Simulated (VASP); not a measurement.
Consider the following.

```yaml
crystal:
  lattice:
    - [0.00000, 2.29784, 2.29784]
    - [2.29784, 0.00000, 2.29784]
    - [2.29784, 2.29784, 0.00000]
  atoms:
    - { symbol: Zr, position: [0.00000, 0.00000, 0.00000] }
    - { symbol: N, position: [0.50000, 0.50000, 0.50000] }
```

Calculation: PBE GGA, VASP's PBE PAW potentials (set 64) (plane waves; VASP). Run with 600 eV cut-off, 12×12×12 Γ-centred mesh, first-order Methfessel-Paxton smearing of 0.10 eV, potentials Zr_sv N.

Stress in GPa, positive for a compressed cell; the cube axes lie along x, y and z, and the ions stay on their sites.

```json
[
 {"strain": "none", "σxx": "-0.09", "σyy": "-0.09", "σzz": "-0.09"},
 {"strain": "εxx = +1.0 %, εyy = +1.0 %, εzz = +1.0 %", "σxx": "-7.08", "σyy": "-7.08", "σzz": "-7.08"},
 {"strain": "εxx = +1.5 %, εyy = +1.5 %, εzz = +1.5 %", "σxx": "-10.21", "σyy": "-10.21", "σzz": "-10.21"},
 {"strain": "εyy = +1.5 %, εzz = +1.5 %", "σxx": "-2.69", "σyy": "-9.05", "σzz": "-9.05"}
]
```

### Question
Fit C11 and C12 to these rows, and predict the stress for εxx = +4.0 %, εyy = +4.0 %, εzz = +4.0 %.

### Answer
Least squares on Δσ_i = −C11 ε_i − C12 (ε_j + ε_k) over all components shown gives C11 = 510 GPa and C12 = 86 GPa, and so σxx, σyy, σzz = -27.39, -27.39, -27.39 GPa. The run gave -22.82, -22.82, -22.82 GPa; the difference is mostly non-linear: the crystal softens as it is stretched. All strained rows in the fit are stretches too, so the fitted C11 + 2 C12 lies below its value at zero strain, and the two constants are effective ones for this range.

Left out are shears, moved atoms, failed runs and, from the fit, strains over 2.5 %.

The compound is ZrN in the rock salt structure. The electron count is odd and the run is not spin-polarised, which forces a metal.
